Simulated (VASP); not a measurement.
Level of theory: PBE GGA, VASP's PBE PAW potentials (set 64) (plane waves; VASP 6.6.1).

VASP ran on this input.

KPOINTS:
```
Automatic mesh
0
Gamma
8 8 8
0 0 0
```

### POSCAR
```
PbS
1
   -0.0000000000     2.7155615751     2.7155615751
    2.7155615751     0.0000000000     2.7155615751
    2.7155615751     2.7155615751    -0.0000000000
Pb S
1 1
Direct
  1.0000000000   1.0000000000   0.0000000000
  0.5000000000   0.5000000000   0.5000000000
```

**INCAR**
```
ISIF = 3
LASPH = .TRUE.
LWAVE = .FALSE.
EDIFF = 1E-6   ! SCF stop (eV)
ISMEAR = 0
NSW = 40
PSTRESS = 300   ! kbar
ALGO = Normal
EDIFFG = -0.02   ! ionic stop
IBRION = 2   ! conjugate gradients
PREC = Accurate
ENCUT = 500   ! plane-wave cut-off (eV)
LCHARG = .FALSE.
SIGMA = 0.05
LREAL = .FALSE.   ! projection in real space or not
NELM = 100   ! most electronic steps
GGA = PE
LMAXMIX = 4   ! l cut-off of mixed one-centre charges
SYSTEM = PbS
```

POTCAR, in this order: Pb_d S (PBE.64 set). Program: vasp_std.

Output

**OSZICAR**
```
       N       E                     dE             d eps       ncg     rms          rms(c)
DAV:   1     0.156586012868E+03    0.15659E+03   -0.10121E+04   818   0.159E+03
DAV:   2     0.343073669095E+01   -0.15316E+03   -0.15000E+03   866   0.368E+02
DAV:   3    -0.779107126418E+01   -0.11222E+02   -0.10719E+02  1046   0.101E+02
DAV:   4    -0.807371357121E+01   -0.28264E+00   -0.28251E+00   958   0.172E+01
DAV:   5    -0.808307535539E+01   -0.93618E-02   -0.93612E-02  1190   0.313E+00    0.870E+00
DAV:   6    -0.775745604513E+01    0.32562E+00   -0.79169E-01  1218   0.996E+00    0.575E+00
DAV:   7    -0.774858453014E+01    0.88715E-02   -0.18077E-01  1010   0.295E+00    0.219E+00
DAV:   8    -0.774885083430E+01   -0.26630E-03   -0.18540E-02  1114   0.193E+00    0.404E-01
DAV:   9    -0.774893733816E+01   -0.86504E-04   -0.12911E-03  1090   0.466E-01    0.159E-01
DAV:  10    -0.774895879752E+01   -0.21459E-04   -0.27041E-04  1050   0.221E-01    0.318E-02
DAV:  11    -0.774897102409E+01   -0.12227E-04   -0.75844E-05  1100   0.122E-01    0.386E-02
DAV:  12    -0.774897114516E+01   -0.12108E-06   -0.63090E-06   932   0.205E-02
   1 F= -.24969005E+00 E0= -.24969005E+00  d E =-.249690E+00
```

### OUTCAR
```
------------------------ aborting loop because EDIFF is reached ----------------------------------------
  FORCE on cell =-STRESS in cart. coord.  units (eV):
  Direction    XX          YY          ZZ          XY          YZ          ZX
  --------------------------------------------------------------------------------------
  Total        7.4833877      7.4833877      7.4833877      0.0000000      0.0000000     -0.0000000
  in kB      299.3642039    299.3642039    299.3642039      0.0000000      0.0000000     -0.0000000
  external PRESSURE =      -0.6357961 kB  Pullay stress =     300.0000000 kB
  volume of cell :       40.05
      direct lattice vectors                 reciprocal lattice vectors
     0.000000000  2.715561575  2.715561575    -0.184123978  0.184123978  0.184123978
     2.715561575  0.000000000  2.715561575     0.184123978 -0.184123978  0.184123978
     2.715561575  2.715561575  0.000000000     0.184123978  0.184123978 -0.184123978
  FREE ENERGIE OF THE ION-ELECTRON SYSTEM (eV)
  ---------------------------------------------------
  free  energy   TOTEN  =        -7.7489711452 eV

  energy  without entropy=       -7.7489711452  energy(sigma->0) =       -7.74897115
  enthalpy is  TOTEN    =        -0.2496900513 eV   P V=        7.4992810938

 reached required accuracy - stopping structural energy minimisation
```
(Selected blocks of OUTCAR.)

The compound is PbS in the rock salt structure, which the symmetry of the starting cell holds here; real PbS changes to other structures well below this pressure. It was relaxed first under an external pressure of 30 GPa.
